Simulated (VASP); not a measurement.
An input for the unnamed code (written as the equivalent of a VASP run, and not itself run):

Unnamed-code input:
```yaml
crystal:
  lattice:
    - [1.8972000, -3.2860460, 0.0000000]
    - [1.8972000, 3.2860460, 0.0000000]
    - [0.0000000, 0.0000000, 5.8140000]
  atoms:
    - { symbol: Mn, position: [0.0000000, 0.0000000, 0.5000000], spin: 3.6 }
    - { symbol: Mn, position: [0.0000000, 0.0000000, 0.0000000], spin: 3.6 }
    - { symbol: As, position: [0.3333330, 0.6666670, 0.2500000] }
    - { symbol: As, position: [0.6666670, 0.3333330, 0.7500000] }
kpoints:
  mp_grid: { grid: [8, 8, 5] }
hamiltonian:
  xc: pbe
  pseudopotentials: { kind: paw }
  hubbard:
    sites:
      - { species: Mn, l: d, u_eff: 6 }
magnetization: { spin_polarized: true }
scf:
  occupations: { method: methfessel_paxton, width: 0.1 }
  max_iter: 100
output: { forces: true, stress: true, eigenvalues: true }
```

Q: Write the VASP files for the same calculation (PBE+U).

A: This is not unique; one that fits is 
File POSCAR:
```
MnAs
1
    1.8972000000    -3.2860460000     0.0000000000
    1.8972000000     3.2860460000     0.0000000000
    0.0000000000     0.0000000000     5.8140000000
Mn As
2 2
Direct
  0.0000000000   0.0000000000   0.5000000000
  0.0000000000   0.0000000000   0.0000000000
  0.3333330000   0.6666670000   0.2500000000
  0.6666670000   0.3333330000   0.7500000000
```

**KPOINTS**
```
Automatic
0
Gamma
8 8 5
```

### INCAR
```
SYSTEM = MnAs
PREC = Accurate
ENCUT = 400
EDIFF = 1E-6
NELM = 100
ALGO = Normal
LREAL = .FALSE.
LASPH = .TRUE.
ISMEAR = 1
SIGMA = 0.1
GGA = PE
LMAXMIX = 4
ISPIN = 2
MAGMOM = 3.6 3.6 0.0 0.0
LORBIT = 10
LWAVE = .FALSE.
LCHARG = .FALSE.
ISIF = 2
LDAU = .TRUE.
LDAUTYPE = 2
LDAUL = 2 -1
LDAUU = 6.0 0
LDAUJ = 0 0
LDAUPRINT = 1
```

POTCAR, in this order: Mn_pv As (PBE.64 set). Program: vasp_std.

The two are equivalent in intent, not identical: each code has its own PAW files, so the cut-off isn't converted (ENCUT is set for VASP's; basis.ecutwfc is left out, and the unnamed code then takes the one that its files recommend); the unnamed code stops its SCF on the density residual and VASP on the energy change (EDIFF); the +U projectors differ, so the same U acts differently.

The compound is MnAs in the NiAs type structure. The cell was not relaxed at this level. The run is one of a series of settings (LDAU = .TRUE., LDAUJ = 0 0, LDAUL = 2 -1, LDAUTYPE = 2, LDAUU = 6.0 0 against the base run), some of them coarse on purpose.
